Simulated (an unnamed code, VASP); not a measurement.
# NaClO3 in two plane-wave programs, part 2 of 3

Aim: how closely do two programs agree when they are given the same cell, functional and k mesh? The cell is generated by rule, not measured, and may not be a known phase. The cell is taken from a series of runs on this material, whose earlier steps may have relaxed or scaled it; both programs get it as it stands.

VASP 6.6.1 and the unnamed code.

So far: The starting structure; the unnamed code: zone-centre phonons, LDA.

## 3. VASP: zone-centre phonons, LDA

Level of this step: LDA; plane waves and PAW (Na_pv, Cl, O); invented cell (VASP).

The same cell, functional (in two slightly different forms) and mesh now go to VASP, with its own data sets and cutoff.

Lines of VASP's logs that name or quote its potential files are left out.

The input, INCAR:

```
SYSTEM = NaClO3
PREC = Accurate
ENCUT = 600
EDIFF = 1E-08
NELM = 120
ISMEAR = 0
SIGMA = 0.01
LREAL = .FALSE.
ALGO = Normal
GGA = PW92
NBANDS = 22
LORBIT = 11
LWAVE = .FALSE.
LCHARG = .FALSE.
ISIF = 2
IBRION = 8
LEPSILON = .TRUE.
LASPH = .TRUE.
GGA_COMPAT = .FALSE.
EFERMI = MIDGAP
KPAR = 2
```

The input, POSCAR:

```
NaClO3
1.0
    2.6347323567      1.5211634354      2.7534632204
   -2.6347323567      1.5211634354      2.7534632204
    0.0000000000     -3.0423268707      2.7534632204
Na Cl O
1 1 3
Direct
    0.0304150099      0.0304150099      0.0304150099
    0.4999153752      0.4999153752      0.4999153752
    0.8720812401      0.4187941875      0.4187941875
    0.4187941875      0.4187941875      0.8720812401
    0.4187941875      0.8720812401      0.4187941875
```

The input, KPOINTS:

```
Automatic mesh
0
Gamma
6 6 6
0 0 0
```

The projector-augmented-wave data sets are Na_pv, Cl and O (LDA family, release 64).

Command:

```sh
$ mpirun -np 2 vasp_std
```

The log of the run:

```text
[banner, memory and clock lines left out]
running    2 mpi-ranks, on    1 nodes
 distrk:  each k-point on    1 cores,    2 groups
 distr:  one band on    1 cores,    1 groups

 POSCAR found type information on POSCAR NaClO
 POSCAR found :  3 types and       5 ions
|                                                                             |
|               ----> ADVICE to this user running VASP <----                  |
|                                                                             |
|     You enforced a specific xc type in the INCAR file but a different       |
|     [... a line on the potential file left out ...]
|     I HOPE YOU KNOW WHAT YOU ARE DOING!                                     |
|                                                                             |

 LDA part: xc-table for (Slater(with rela. corr.)+PW92), standard interpolation
 POSCAR, INCAR and KPOINTS ok, starting setup
 FFT: planning ... GRIDC
 FFT: planning ... GRID_SOFT
 FFT: planning ... GRID
 WAVECAR not read
 entering main loop
       N       E                     dE             d eps       ncg     rms          rms(c)
DAV:   1     0.321336034720E+03    0.32134E+03   -0.16585E+04  1408   0.171E+03
DAV:   2    -0.301991258839E+01   -0.32436E+03   -0.30287E+03  1716   0.427E+02
DAV:   3    -0.285050286955E+02   -0.25485E+02   -0.25153E+02  1776   0.122E+02
DAV:   4    -0.290681651963E+02   -0.56314E+00   -0.56102E+00  1578   0.195E+01
DAV:   5    -0.290811517333E+02   -0.12987E-01   -0.12980E-01  1762   0.288E+00    0.455E+01
DAV:   6    -0.242144918997E+02    0.48667E+01   -0.15801E+01  1622   0.333E+01    0.187E+01
DAV:   7    -0.242302809435E+02   -0.15789E-01   -0.16463E+00  1636   0.923E+00    0.184E+01
DAV:   8    -0.242108523253E+02    0.19429E-01   -0.58288E-02  1692   0.190E+00    0.112E+01
DAV:   9    -0.242025396464E+02    0.83127E-02   -0.20855E-02  1802   0.119E+00    0.202E+00
DAV:  10    -0.242017127272E+02    0.82692E-03   -0.21177E-03  1606   0.411E-01    0.729E-01
DAV:  11    -0.242016819323E+02    0.30795E-04   -0.74537E-04  1648   0.174E-01    0.221E-01
DAV:  12    -0.242016934351E+02   -0.11503E-04   -0.74996E-05  1594   0.648E-02    0.127E-01
DAV:  13    -0.242016898919E+02    0.35432E-05   -0.77333E-06  1714   0.221E-02    0.362E-02
DAV:  14    -0.242016901507E+02   -0.25886E-06   -0.24326E-06  1522   0.100E-02    0.801E-03
DAV:  15    -0.242016901496E+02    0.11678E-08   -0.19332E-07  1756   0.332E-03    0.227E-03
DAV:  16    -0.242016901533E+02   -0.36894E-08   -0.86528E-09  1088   0.727E-04
   1 F= -.24201690E+02 E0= -.24201690E+02  d E =0.000000E+00
 Linear response reoptimize wavefunctions to high precision
DAV:   1    -0.242016901530E+02    0.27694E-09   -0.25214E-09  1232   0.426E-04
DAV:   2    -0.242016901530E+02   -0.67303E-10   -0.52354E-10   866   0.201E-04
 Linear response G [H, r] |phi>, progress :
  Direction:   1
       N       E                     dE             d eps       ncg     rms
RMM:   1    -0.112662287007E+03   -0.11266E+03   -0.12278E+02  3366   0.129E+02
RMM:   2    -0.109412663590E+03    0.32496E+01   -0.17494E+01  2630   0.324E+01
RMM:   3    -0.109568114450E+03   -0.15545E+00   -0.14275E+00  2912   0.880E+00
RMM:   4    -0.109579061991E+03   -0.10948E-01   -0.60605E-02  2819   0.178E+00
RMM:   5    -0.109579452727E+03   -0.39074E-03   -0.51296E-03  2899   0.496E-01
RMM:   6    -0.109579629065E+03   -0.17634E-03   -0.14471E-03  2926   0.156E-01
RMM:   7    -0.109579616003E+03    0.13062E-04   -0.31133E-04  2953   0.665E-02
RMM:   8    -0.109579617810E+03   -0.18067E-05   -0.55482E-05  2947   0.216E-02
RMM:   9    -0.109579617029E+03    0.78057E-06   -0.21672E-06  2643   0.943E-03
RMM:  10    -0.109579617021E+03    0.83635E-08    0.66084E-06  2243   0.315E-03
RMM:  11    -0.109579617404E+03   -0.38338E-06    0.54611E-06  1993   0.144E-03
RMM:  12    -0.109579617207E+03    0.19724E-06    0.28605E-06  1685   0.860E-04
RMM:  13    -0.109579617367E+03   -0.15992E-06    0.58513E-06  1576   0.689E-04
RMM:  14    -0.109579617206E+03    0.16122E-06    0.28280E-06  1541   0.643E-04
RMM:  15    -0.109579617407E+03   -0.20145E-06    0.46146E-06  1484   0.627E-04
RMM:  16    -0.109579617472E+03   -0.65115E-07   -0.29120E-06  1403   0.622E-04
RMM:  17    -0.109579617693E+03   -0.22042E-06    0.49647E-06  1357   0.620E-04
 Linear response G [H, r] |phi>, progress :
  Direction:   2
       N       E                     dE             d eps       ncg     rms
RMM:   1    -0.111071582470E+03   -0.11107E+03   -0.10022E+02  3357   0.129E+02
RMM:   2    -0.105657624510E+03    0.54140E+01   -0.18154E+01  2668   0.326E+01
RMM:   3    -0.105817409914E+03   -0.15979E+00   -0.14246E+00  2884   0.884E+00
RMM:   4    -0.105830506129E+03   -0.13096E-01   -0.62640E-02  2786   0.183E+00
RMM:   5    -0.105830934924E+03   -0.42880E-03   -0.58021E-03  2890   0.534E-01
[...]
dielectric tensor                  component  3 :     0.095     0.257     2.401
 Linear response DOF=           6
 Linear response progress:
  Degree of freedom:   1/  6
       N       E                     dE             d eps       ncg     rms          rms(c)
RMM:   1    -0.158080005122E+00   -0.15808E+00   -0.33894E-01  5261   0.426E+00
RMM:   2    -0.161838183169E+00   -0.37582E-02   -0.21900E-02  7636   0.757E-01    0.308E-02
[...]
RMM:   6    -0.183422399369E+00   -0.99531E-04   -0.79933E-05 10053   0.231E-02    0.724E-03
RMM:   7    -0.183413776876E+00    0.86225E-05   -0.45311E-06  9782   0.858E-03    0.211E-03
RMM:   8    -0.183406497480E+00    0.72794E-05   -0.40125E-06  9304   0.289E-03    0.445E-04
RMM:   9    -0.183407301406E+00   -0.80393E-06   -0.27100E-06 10106   0.101E-03    0.209E-04
RMM:  10    -0.183408312369E+00   -0.10110E-05   -0.49174E-07  9921   0.365E-04    0.803E-05
RMM:  11    -0.183407963293E+00    0.34908E-06    0.40155E-07 10111   0.127E-04    0.191E-05
RMM:  12    -0.183408009094E+00   -0.45800E-07    0.64637E-08  9962   0.385E-05    0.994E-06
RMM:  13    -0.183407998431E+00    0.10662E-07    0.32374E-07 10580   0.180E-05    0.210E-06
RMM:  14    -0.183408031084E+00   -0.32652E-07   -0.61845E-08  8987   0.111E-05    0.337E-07
RMM:  15    -0.183408019086E+00    0.11997E-07    0.36246E-08  6577   0.935E-06    0.159E-07
RMM:  16    -0.183408013613E+00    0.54734E-08    0.91774E-08  5711   0.874E-06    0.684E-08
 first order change of Fermi-energy  -0.17337E+01
 force on displaced ion       2 direction 1 : -45.194   0.085  -0.000
 Born effective charge ion    2 direction 1 :   2.984  -0.000  -0.000
 Linear response progress:
  Degree of freedom:   4/  6
       N       E                     dE             d eps       ncg     rms          rms(c)
RMM:   1    -0.188405438509E+00   -0.18841E+00    0.87596E-02  3706   0.249E+00
RMM:   2    -0.183767663733E+00    0.46378E-02   -0.79826E-03  2636   0.650E-01    0.112E+00
RMM:   3    -0.178925978246E+00    0.48417E-02   -0.39683E-03  2637   0.342E-01    0.611E-01
RMM:   4    -0.176486148727E+00    0.24398E-02   -0.24778E-03  2656   0.256E-01    0.114E-01
RMM:   5    -0.176595400951E+00   -0.10925E-03   -0.11246E-04  2680   0.750E-02    0.311E-02
RMM:   6    -0.176705098765E+00   -0.10970E-03   -0.10832E-05  2745   0.230E-02    0.101E-02
RMM:   7    -0.176740902408E+00   -0.35804E-04   -0.25675E-06  2665   0.837E-03    0.300E-03
RMM:   8    -0.176743007428E+00   -0.21050E-05   -0.30590E-07  2829   0.277E-03    0.102E-03
RMM:   9    -0.176739816353E+00    0.31911E-05   -0.40434E-08  2765   0.686E-04    0.423E-04
RMM:  10    -0.176740342700E+00   -0.52635E-06   -0.43377E-07  2717   0.274E-04    0.215E-04
RMM:  11    -0.176740481846E+00   -0.13915E-06    0.25846E-07  2849   0.739E-05    0.776E-05
RMM:  12    -0.176740367157E+00    0.11469E-06    0.11538E-07  2657   0.377E-05    0.276E-05
RMM:  13    -0.176740398649E+00   -0.31492E-07   -0.29859E-08  2934   0.161E-05    0.815E-06
RMM:  14    -0.176740401428E+00   -0.27789E-08    0.23495E-08  2775   0.918E-06    0.872E-07
 first order change of Fermi-energy   0.89074E+01
 force on displaced ion       2 direction 3 :  -0.000  -0.000 -43.833
 Born effective charge ion    2 direction 3 :   0.000   0.000   1.318
 Linear response progress:
  Degree of freedom:   5/  6
       N       E                     dE             d eps       ncg     rms          rms(c)
RMM:   1    -0.368534677253E+00   -0.36853E+00    0.37685E-01 13019   0.375E+00
RMM:   2    -0.357501414228E+00    0.11033E-01   -0.17975E-02  9590   0.867E-01    0.887E-01
RMM:   3    -0.358150672370E+00   -0.64926E-03   -0.28507E-03  8968   0.369E-01    0.453E-01
RMM:   4    -0.359563035068E+00   -0.14124E-02   -0.80721E-04  9043   0.172E-01    0.111E-01
RMM:   5    -0.359784486057E+00   -0.22145E-03   -0.82718E-05  9314   0.677E-02    0.318E-02
RMM:   6    -0.359733367248E+00    0.51119E-04   -0.15068E-05  9469   0.252E-02    0.829E-03
RMM:   7    -0.359730409729E+00    0.29575E-05   -0.62205E-06 10318   0.790E-03    0.548E-03
RMM:   8    -0.359714375714E+00    0.16034E-04   -0.25531E-06  9225   0.319E-03    0.211E-03
RMM:   9    -0.359707855116E+00    0.65206E-05    0.68178E-07  9276   0.157E-03    0.356E-04
RMM:  10    -0.359710643394E+00   -0.27883E-05   -0.23771E-07 10324   0.481E-04    0.148E-04
RMM:  11    -0.359710490150E+00    0.15324E-06   -0.12525E-07  9968   0.131E-04    0.395E-05
RMM:  12    -0.359710320657E+00    0.16949E-06   -0.12532E-07 10113   0.446E-05    0.256E-05
RMM:  13    -0.359710393161E+00   -0.72504E-07   -0.11817E-07 10043   0.247E-05    0.388E-06
RMM:  14    -0.359710396682E+00   -0.35201E-08   -0.10687E-07 10093   0.131E-05    0.136E-06
RMM:  15    -0.359710396492E+00    0.18989E-09   -0.10739E-07  8685   0.934E-06    0.158E-06
RMM:  16    -0.359710394901E+00    0.15907E-08   -0.10159E-07  6340   0.827E-06    0.693E-07
RMM:  17    -0.359710393946E+00    0.95483E-09   -0.10291E-07  6116   0.798E-06    0.279E-07
RMM:  18    -0.359710393242E+00    0.70393E-09   -0.95965E-08  5508   0.781E-06    0.152E-07
 first order change of Fermi-energy  -0.11676E+01
 force on displaced ion       3 direction 1 : -23.742 -10.614  -7.565
 Born effective charge ion    3 direction 1 :  -1.723  -0.558  -0.134
 Linear response progress:
  Degree of freedom:   6/  6
       N       E                     dE             d eps       ncg     rms          rms(c)
RMM:   1    -0.377224772335E+00   -0.37722E+00    0.12911E-01  6843   0.350E+00
RMM:   2    -0.361305896446E+00    0.15919E-01   -0.13697E-02  5475   0.820E-01    0.631E-01
RMM:   3    -0.362378396745E+00   -0.10725E-02   -0.13123E-03  5744   0.289E-01    0.247E-01
RMM:   4    -0.363529395477E+00   -0.11510E-02   -0.34972E-04  5232   0.114E-01    0.771E-02
RMM:   5    -0.363954165158E+00   -0.42477E-03   -0.56706E-05  5775   0.478E-02    0.135E-02
RMM:   6    -0.363926978132E+00    0.27187E-04    0.59278E-06  5628   0.157E-02    0.553E-03
RMM:   7    -0.363923977037E+00    0.30011E-05   -0.12366E-06  6247   0.534E-03    0.400E-03
RMM:   8    -0.363913882997E+00    0.10094E-04   -0.57319E-07  5587   0.176E-03    0.883E-04
RMM:   9    -0.363911512813E+00    0.23702E-05    0.36665E-07  5890   0.623E-04    0.172E-04
RMM:  10    -0.363912161667E+00   -0.64885E-06   -0.55607E-08  6103   0.193E-04    0.175E-04
RMM:  11    -0.363912125345E+00    0.36322E-07   -0.74543E-08  5701   0.812E-05    0.528E-05
RMM:  12    -0.363912007398E+00    0.11795E-06   -0.39718E-08  6037   0.324E-05    0.267E-05
RMM:  13    -0.363912096741E+00   -0.89343E-07   -0.34792E-08  5952   0.176E-05    0.644E-06
RMM:  14    -0.363912101470E+00   -0.47294E-08   -0.15742E-08  6030   0.109E-05    0.165E-06
 first order change of Fermi-energy  -0.20470E+01
 force on displaced ion       3 direction 3 :  -7.549  -4.359  -9.260
 Born effective charge ion    3 direction 3 :  -0.648  -0.374  -0.796
 Born effective charges drift removed
 Linear response finished
```

Hardware: 2 MPI ranks of Intel Xeon Platinum 8488C (Sapphire Rapids), shared host.

(Continued in part 3 of 3.)

[Lines on the potential files, build, host, timing and source positions are cut from VASP's logs without a mark.]

[Logs are printed without paths, hosts, clocks, repeated set-up lines and the standing remarks that a program may print on its own settings, such as how far it seeks lower states.]

[Hosts, paths, dates, database ids (printed as entryN), source tags and the programs' standing remarks are cut or masked in the printed files.]
